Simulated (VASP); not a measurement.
Consider the following.

```
CELL_PARAMETERS angstrom
     -1.60529     1.60529     2.45551
      1.60529    -1.60529     2.45551
      1.60529     1.60529    -2.45551
ATOMIC_POSITIONS crystal
  In 0.00000 0.00000 0.00000
```

The numbers are results of PBE GGA, VASP's PBE PAW potentials (set 64) (plane waves; VASP 6.6.1), not measurements. Numerical set-up: 300 eV cut-off, 19×19×19 Γ-centred mesh, Fermi-Dirac smearing of 0.10 eV, potentials In_d.

At this cut-off the stress carries a Pulay error, which pulls relaxed volumes low. Energy and stress use the plane-wave basis of the starting cell.

**Question.** The ions, cell shape and volume are relaxed. Which structure does the run end with?

**Answer.** 
```
CELL_PARAMETERS angstrom
     -1.65871     1.65871     2.48489
      1.65871    -1.65871     2.48489
      1.65871     1.65871    -2.48489
ATOMIC_POSITIONS crystal
  In 0.00000 0.00000 0.00000
```
Space group I4/mmm (139), at a tolerance of 0.03 Å. The run met its loose stopping threshold while the energy was still falling slowly at nearly constant volume, so the c/a ratio isn't fully converged.

**Question.** How do energy and volume change from the first to the last step?

**Answer.** The energy (σ→0) changes by -18.0 meV/atom and the volume by +8.0 %, in 7 ionic steps.

The structure comes from a computed database's In entry; how it stands against other phases isn't given here. This run relaxes it. Symmetry was kept, so distortions that lower it aren't found. The run is one of a series of settings (EDIFFG = -0.01, IBRION = 2, ISIF = 3, NSW = 50 against the base run), some of them coarse on purpose.
